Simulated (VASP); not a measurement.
# Si11Pd10Au3 in VASP: notebook

The runs below take Si11Pd10Au3 through single point, with PBE.

Program: VASP 6.6.1. These are calculated values, not measurements. Logs are shortened: lines on timing, memory, paths and dates and some standing lists are left out, and cuts for length are marked.

### 1 The cell of the first run

The cell holds a disordered packing, 24 atoms: a = 7.237 Å, b = 7.076 Å, c = 7.523 Å, α = 88.96°, β = 91.36°, γ = 90.00°.

### 2 Single point, PBE

The input, INCAR:

```
SYSTEM = Si11Pd10Au3
PREC = Accurate
ENCUT = 400
EDIFF = 1E-6
ISMEAR = -1
SIGMA = 0.2128
LREAL = Auto
LASPH = .TRUE.
NELM = 120
ALGO = Normal
ISIF = 2
LWAVE = .FALSE.
LCHARG = .TRUE.
GGA = PE
LELF = .TRUE.
LVHAR = .TRUE.
NBANDS = 106
ISYM = -1
GGA_COMPAT = .FALSE.
```

The input, KPOINTS:

```
explicit points
1
Reciprocal
  0.25000000   0.25000000   0.25000000 1
```

The input, POSCAR:

```
Si11Pd10Au3
1.0
    7.2361990000      0.0002630000     -0.0874420000
    0.0002630000      7.0758330000      0.0664260000
   -0.0874420000      0.0664260000      7.5219920000
Si Pd Au
11 10 3
Direct
    0.2068075229      0.9233766966      0.6534987598
    0.2994383196      0.6485330192      0.0148422162
    0.7510512029      0.1893195569      0.6413137209
    0.6138431520      0.4722542853      0.6726447874
    0.3836046449      0.3942082371      0.3834110008
    0.7409830730      0.9579474028      0.8722228670
    0.9173475277      0.7520445333      0.6399333305
    0.0862009638      0.2202234992      0.6337371827
    0.9779185882      0.6734001358      0.1671921321
    1.0687051511      0.4220255006      0.9471436888
    0.7904076509      0.6165824847      0.9269025702
    0.2955520976      0.5257618444      0.6962222787
    0.8619564936      0.9525809581      0.3014712136
    0.0496654491      0.0435017538      1.0333422581
    0.1275071738      0.2070072259      0.3491540300
    0.7537504942      0.2934446194      0.0483491738
    0.5698256576      0.1484756136      0.3875815148
    0.4517659855      0.1661530096      0.7596609304
    0.5910919299      0.8394474711      0.5292720496
    0.2200663429      0.7787845153      0.3983974592
    0.8429654071      0.5290763393      0.4292969411
    0.4471882453      0.9425731397      0.0828781354
    0.5802232062      0.6223339711      0.1926678094
    0.3556947907      0.3109891658      0.0778467855
```

Potentials or basis: VASP PAW PBE potentials, release 64 (Si, Pd, Au).

Run with:

```console
$ cat potpaw_PBE.64/Si/POTCAR potpaw_PBE.64/Pd/POTCAR potpaw_PBE.64/Au/POTCAR > POTCAR
$ mpirun -np 1 vasp_std > vasp.out
```

OUTCAR:

```text
SYSTEM = Si11Pd10Au3
   PREC = Accurate
   ENCUT = 400
   EDIFF = 1E-6
   ISMEAR = -1
   LREAL = Auto
   LASPH = .TRUE.
   NELM = 120
   ISIF = 2
   GGA = PE
   ISYM = -1

 ion  position               nearest neighbor table
   1  0.207  0.923  0.653-  20 2.20   8 2.28   7 2.42  18 2.59  12 2.90  19 3.02  15 3.06  14 3.23

   2  0.299  0.649  0.015-  10 2.37  22 2.40  23 2.41  24 2.46  12 2.56   9 2.63  20 3.11
   3  0.751  0.189  0.641-   4 2.25  17 2.31  18 2.37   6 2.37   8 2.44  19 2.87  21 2.95  16 3.16
                            13 3.20
   4  0.614  0.472  0.673-   3 2.25  12 2.35  11 2.51  21 2.53  18 2.55   5 2.77  19 2.80   7 2.97
                            17 3.18  16 3.22
   5  0.384  0.394  0.383-  17 2.20  15 2.29  24 2.39  23 2.59  12 2.64   4 2.77  20 2.97   8 3.13
                            18 3.26
   6  0.741  0.958  0.872-   3 2.37  11 2.47  14 2.59   7 2.65  18 2.67  22 2.68  16 2.74  19 2.91

   7  0.917  0.752  0.640-  21 2.31   1 2.42  11 2.54  19 2.56   6 2.65  20 2.88  13 2.91   4 2.97
                            12 3.19
   8  0.086  0.220  0.634-  15 2.17   1 2.28   3 2.44  12 2.68  10 2.78  18 2.81   5 3.13  21 3.16
                            14 3.25
   9  0.978  0.673  0.167-  11 2.28  13 2.40  21 2.43  10 2.55  20 2.56   2 2.63  14 2.84  23 2.91
                            16 3.27
  10  0.069  0.422  0.947-   2 2.37  24 2.40  11 2.44   9 2.55  16 2.58  12 2.63  14 2.75   8 2.78

  11  0.790  0.617  0.927-   9 2.28  10 2.44  16 2.46   6 2.47   4 2.51   7 2.54  23 2.54
  12  0.296  0.526  0.696-   4 2.35   2 2.56  10 2.63   5 2.64   8 2.68  18 2.81  20 2.88   1 2.90
                             7 3.19  24 3.24  19 3.33
  13  0.862  0.953  0.301-   9 2.40  14 2.53  17 2.63  15 2.66  19 2.74   7 2.91  20 2.94  16 3.13
                            21 3.13   3 3.20  23 3.21  22 3.39
  14  0.050  0.044  0.033-  13 2.53   6 2.59  15 2.71  10 2.75  16 2.78   9 2.84  24 2.93  22 2.98
                             1 3.23   8 3.25
  15  0.128  0.207  0.349-   8 2.17   5 2.29  13 2.66  14 2.71  24 2.75   1 3.06  20 3.12  21 3.15
                            17 3.23
  16  0.754  0.293  0.048-  11 2.46  10 2.58   6 2.74  14 2.78  23 2.89  24 2.90  17 3.07  13 3.13
                             3 3.16  18 3.19   4 3.22   9 3.27  22 3.34  21 3.39
  17  0.570  0.148  0.388-   5 2.20   3 2.31  19 2.42  13 2.63  22 2.86  18 2.95  24 2.98  16 3.07
                             4 3.18  15 3.23  21 3.36
  18  0.452  0.166  0.760-   3 2.37   4 2.55   1 2.59   6 2.67  24 2.73   8 2.81  12 2.81  22 2.88
                            17 2.95  19 3.10  16 3.19   5 3.26
  19  0.591  0.839  0.529-  17 2.42   7 2.56  13 2.74   4 2.80   3 2.87  20 2.87   6 2.91  21 2.97
                            23 2.99   1 3.02  18 3.10  12 3.33
  20  0.220  0.779  0.398-   1 2.20   9 2.56  19 2.87   7 2.88  12 2.88  13 2.94   5 2.97   2 3.11
                            15 3.12  22 3.12  21 3.26  23 3.27
  21  0.843  0.529  0.429-   7 2.31   9 2.43   4 2.53  23 2.65   3 2.95  19 2.97  13 3.13  15 3.15
                             8 3.16  20 3.26  17 3.36  16 3.39
[... 121 lines left out ...]
   ISMEAR =    -1;   SIGMA  =   0.21  broadening in eV -4-tet -1-fermi 0-gaus
   EFERMI_NEDOS =   21; number of points for ismear=-14 and -15
   IALGO  =     38    algorithm
   IMIX   =      4    mixing-type and parameters
     AMIX     =   0.40;   BMIX     =  1.00
     AMIX_MAG =   1.60;   BMIX_MAG =  1.00
  volume/ion in A,a.u.               =      16.04       108.27
  Fermi-wavevector in a.u.,A,eV,Ry     =   1.263450  2.387574 21.719049  1.596305
  Thomas-Fermi vector in A             =   2.396806
   LORBIT       =      0    0 simple, 1 ext, 2 COOP (PROOUT), +10 PAW based schemes
   GGA     = PE    functional components
   LHFCALC =     F    Hartree Fock is set to
   AEXX    =    0.0000 exact exchange contribution
   IVDW    =     0    specifies the selected vdW correction
   LEPSILON=     F    determine dielectric tensor
   LRPA    =     F    only Hartree local field effects (RPA)
 non-spin polarized calculation
  energy-cutoff  :      400.00
  volume of cell :      385.06
 maximum number of plane-waves:      7010
 NGX is ok and might be reduce to    48
   NGX = 23   NGY = 23   NGZ = 25

 number of electron     176.9999999 magnetization

 Free energy of the ion-electron system (eV)
  ---------------------------------------------------
  ext. energy  EPLUGINS =         0.00000000
  ---------------------------------------------------
  free energy    TOTEN  =      -121.72208179 eV

  energy without entropy =     -120.19400117  energy(sigma->0) =     -120.95804148

 E-fermi :   9.0431     XC(G=0): -11.7106

 val. band max:        9.0187950704   @ k =   0.2500   0.2500   0.2500
 cond. band min:       9.1468243324   @ k =   0.2500   0.2500   0.2500
 fundamental gap:      0.1280292620
 Fermi energy:         9.0431002058

 k-point     1 :       0.2500    0.2500    0.2500
  band No.  band energies     occupation
      1      -2.9428      2.00000
      2      -2.0627      2.00000
      3      -1.5624      2.00000
      4      -0.7977      2.00000
      5      -0.5203      2.00000
      6      -0.2001      2.00000
[... 92 lines left out ...]
     99      11.3599      0.00004
    100      11.6520      0.00001
 [bands above 100 left out]

------------------------ aborting loop because EDIFF is reached ----------------------------------------

  FORCE on cell =-STRESS in cart. coord.  units (eV):
  Direction    XX          YY          ZZ          XY          YZ          ZX
  --------------------------------------------------------------------------------------
  -------------------------------------------------------------------------------------
  Total        9.6493477     18.3707196     16.9826178     -6.1478004     -2.8408671      1.8858591
  in kB       40.1499141     76.4386193     70.6628748    -25.5803466    -11.8205472      7.8468603
  external PRESSURE =      62.4171361 kB  Pullay stress =       0.0000000 kB

 VOLUME and BASIS-vectors are now :
 -----------------------------------------------------------------------------
  energy-cutoff  :      400.00
  volume of cell :      385.06
      direct lattice vectors                 reciprocal lattice vectors
     7.236199000  0.000263000 -0.087442000     0.138213517 -0.000020222  0.001606889
     0.000263000  7.075833000  0.066426000    -0.000020222  0.141337837 -0.001248376
    -0.087442000  0.066426000  7.521992000     0.001606889 -0.001248376  0.132973212

 POSITION                                       TOTAL-FORCE (eV/Angst)
 -----------------------------------------------------------------------------------
      1.43960      6.57712      4.95887         0.711354     -0.393457      1.432035
      2.16567      4.58998      0.12854        -1.216311      0.796354     -0.525778
      5.37873      1.38239      4.77086         1.866521     -0.744886     -0.427668
      4.38320      3.38643      5.03732        -0.097836      1.758467      0.399032
      2.74242      2.81492      2.87666        -0.673832      2.430743      1.465114
      5.28588      6.83641      6.55969        -0.023692      0.213803      0.979273
[... 16 lines left out ...]
      4.18193      4.41648      1.43985         0.558301     -0.595639      1.076740
      2.56715      2.20577      0.57512         0.728390     -0.931298     -0.866481
 -----------------------------------------------------------------------------------
    total drift:                               -0.000836     -0.001301     -0.000505

  FREE ENERGIE OF THE ION-ELECTRON SYSTEM (eV)
  ---------------------------------------------------
  free  energy   TOTEN  =      -121.7220817902 eV

  energy  without entropy=     -120.1940011691  energy(sigma->0) =     -120.95804148
```

OSZICAR:

```text
N       E                     dE             d eps       ncg     rms          rms(c)
DAV:   1     0.832593150127E+03    0.83259E+03   -0.70989E+04   212   0.125E+03
DAV:   2    -0.803503494278E+02   -0.91294E+03   -0.86734E+03   230   0.282E+02
DAV:   3    -0.129448585422E+03   -0.49098E+02   -0.47298E+02   256   0.577E+01
DAV:   4    -0.130414981229E+03   -0.96640E+00   -0.96044E+00   248   0.870E+00
DAV:   5    -0.130435060604E+03   -0.20079E-01   -0.20067E-01   248   0.128E+00    0.324E+01
DAV:   6    -0.123252592423E+03    0.71825E+01   -0.63016E+01   240   0.381E+01    0.252E+01
DAV:   7    -0.121935934523E+03    0.13167E+01   -0.10314E+01   230   0.158E+01    0.124E+01
DAV:   8    -0.121998062169E+03   -0.62128E-01   -0.29796E+00   256   0.105E+01    0.488E+00
DAV:   9    -0.121786643337E+03    0.21142E+00   -0.15079E+00   232   0.851E+00    0.226E+00
DAV:  10    -0.121725937474E+03    0.60706E-01   -0.24954E-01   240   0.347E+00    0.105E+00
DAV:  11    -0.121722950948E+03    0.29865E-02   -0.42084E-02   240   0.109E+00    0.721E-01
DAV:  12    -0.121722571579E+03    0.37937E-03   -0.97696E-03   240   0.651E-01    0.372E-01
DAV:  13    -0.121722184357E+03    0.38722E-03   -0.33753E-03   248   0.423E-01    0.973E-02
DAV:  14    -0.121722115522E+03    0.68835E-04   -0.78422E-04   248   0.197E-01    0.534E-02
DAV:  15    -0.121722088124E+03    0.27398E-04   -0.12965E-04   248   0.785E-02    0.302E-02
DAV:  16    -0.121722083754E+03    0.43705E-05   -0.31621E-05   232   0.349E-02    0.139E-02
DAV:  17    -0.121722082460E+03    0.12938E-05   -0.87461E-06   224   0.202E-02    0.595E-03
DAV:  18    -0.121722081790E+03    0.66950E-06   -0.13928E-06   120   0.763E-03
   1 F= -.12172208E+03 E0= -.12095804E+03  d E =-.152808E+01
```

Wall time 79 s (1 thread of Intel Xeon Platinum 8559C (Emerald Rapids), shared host); peak memory 0.33 GiB.

What came out:

| Item | Value |
| --- | --- |
| Free energy | -121.7221 eV |
| Pressure | 6.2 GPa |
| Largest force | 3.036 eV/Å |
| Band gap on the k mesh | zero (an odd number of electrons rules out a gap without spin polarisation) |

Forces on the atoms (eV/Å):
```
Si   0.711 -0.393  1.432
Si  -1.216  0.796 -0.526
Si   1.867 -0.745 -0.428
Si  -0.098  1.758  0.399
Si  -0.674  2.431  1.465
Si  -0.024  0.214  0.979
Si   0.043  0.592  0.322
Si  -0.871  1.417  2.060
Si   1.099  0.689  0.791
Si  -1.085 -0.719 -0.906
Si  -0.416  0.018 -1.642
Pd  -0.817  0.699 -0.576
Pd  -0.273 -1.011  0.905
Pd   0.526 -0.167 -2.089
Pd  -0.366  0.124 -0.929
Pd   0.302 -0.472  0.381
Pd  -0.022  1.150 -1.412
Pd  -0.866 -1.267  0.210
Pd  -0.138 -2.572  1.606
Pd   0.248 -1.111 -1.781
Pd   0.781 -1.101  0.180
Au   0.004  1.197 -0.652
Au   0.558 -0.596  1.077
Au   0.728 -0.931 -0.866
```

Stress tensor (GPa, compression positive):
```
 4.01 -2.56  0.78
-2.56  7.64 -1.18
 0.78 -1.18  7.07
```

Caveat: the atoms stand as in a frame of molecular dynamics; spin-orbit coupling is left out, which moves the levels of the heavy elements.

### 3 Single point, PBE

The input, INCAR:

```
PREC = Accurate ; ENCUT = 400
EDIFF = 1E-6 ; ISMEAR = -1
SIGMA = 0.2128 ; LREAL = Auto
LASPH = True ; NELM = 120
ALGO = Normal ; ISIF = 2
LWAVE = False ; LCHARG = True
GGA = PE ; LELF = True
LVHAR = True ; NBANDS = 106
ISYM = -1 ; GGA_COMPAT = False
```

KPOINTS is that of step 2.

The input, POSCAR:

```
Si11Pd10Au3
1.0
    7.2361990000      0.0002630000     -0.0874420000
    0.0002630000      7.0758330000      0.0664260000
   -0.0874420000      0.0664260000      7.5219920000
Si Pd Au
11 10 3
Direct
    0.1759841588      0.9882821348      0.6585429468
    0.2527039942      0.7306167853     -0.0109267609
    0.7573180950      0.1383142441      0.6527162947
    0.6565152830      0.4841309666      0.5989291302
    0.3089853113      0.4639207524      0.4195490893
    0.7510150009      0.9697085611      0.9498185312
    0.9257711940      0.7983914994      0.6559269580
    0.1074042344      0.3274989272      0.6597121078
    0.9887287784      0.7074693677      0.1381517106
    1.0149939486      0.4178314401      0.9686201780
    0.7579094868      0.6030101182      0.8761746318
    0.3484669924      0.5292155288      0.7550454693
    0.8769742577      0.9289890890      0.2824451759
    0.0926014310      0.0721837402      0.9787215112
    0.0995906236      0.1954901167      0.3823561334
    0.7541488250      0.2734868600      0.0753516679
    0.5655771483      0.1850824274      0.3547090866
    0.4762293264      0.1335514754      0.7825221237
    0.5903321430      0.8300243225      0.5504809933
    0.2628615909      0.8224007671      0.4035826347
    0.9153616989      0.5502081877      0.4010328552
    0.4377612742      0.9461987561      0.1099190909
    0.6063371435      0.5909522847      0.2058810666
    0.3531949564      0.3377790012      0.0922877564
```

Potentials or basis: VASP PAW PBE potentials, release 64 (Si, Pd, Au).

Run with:

```console
$ cat potpaw_PBE.64/Si/POTCAR potpaw_PBE.64/Pd/POTCAR potpaw_PBE.64/Au/POTCAR > POTCAR
$ mpirun -np 1 vasp_std > vasp.out
```

Run time: 63 s. Hardware: 1 thread of Intel Xeon Platinum 8559C (Emerald Rapids), shared host; peak memory 0.33 GiB.

It converged, with:

* Free energy: -122.3998 eV
* Pressure: 3.5 GPa
* Largest force: 3.184 eV/Å
* Band gap on the k mesh: zero (an odd number of electrons rules out a gap without spin polarisation)

Forces in eV/Å, atoms in the order of the input:
```
Si   1.099  0.181  0.018
Si  -0.078 -1.347 -1.253
Si   1.015 -0.200 -1.218
Si  -0.660 -0.466 -0.439
Si   0.264  0.656 -0.121
Si  -0.014 -0.962  0.004
Si  -1.028 -0.733 -0.627
Si  -1.242  0.308  0.972
Si   0.480 -1.533 -1.000
Si   1.542 -0.223 -0.789
Si   0.004  0.661  0.299
Pd   0.806  0.607 -0.652
Pd  -2.159  1.788  1.510
Pd  -0.716 -0.472 -0.164
Pd   0.566  0.480 -0.584
Pd   0.424 -0.010 -0.164
Pd  -0.267  0.362  2.636
Pd  -1.200 -0.086 -0.024
Pd   0.596  0.179  0.061
Pd  -0.898 -1.056 -0.235
Pd   0.874 -0.487  1.515
Au   1.815  0.738  0.579
Au  -0.458  1.128  0.181
Au  -0.764  0.487 -0.504
```

Stress tensor (GPa, compression positive):
```
 4.25  0.70 -0.42
 0.70  3.56  1.21
-0.42  1.21  2.76
```

Levels at points of the mesh, in eV from the Fermi level:
```csv
k point,band 85,band 86,band 87,band 88,band 89,band 90,band 91,band 92,band 93,band 94
"(0.25, 0.25, 0.25)",-0.69,-0.56,-0.34,-0.23,-0.01,0.17,0.28,0.72,0.90,1.26
```

Caveat: the atoms stand as in a frame of molecular dynamics; spin-orbit coupling is left out, which moves the levels of the heavy elements.

(Continued in part 2 of 2.)
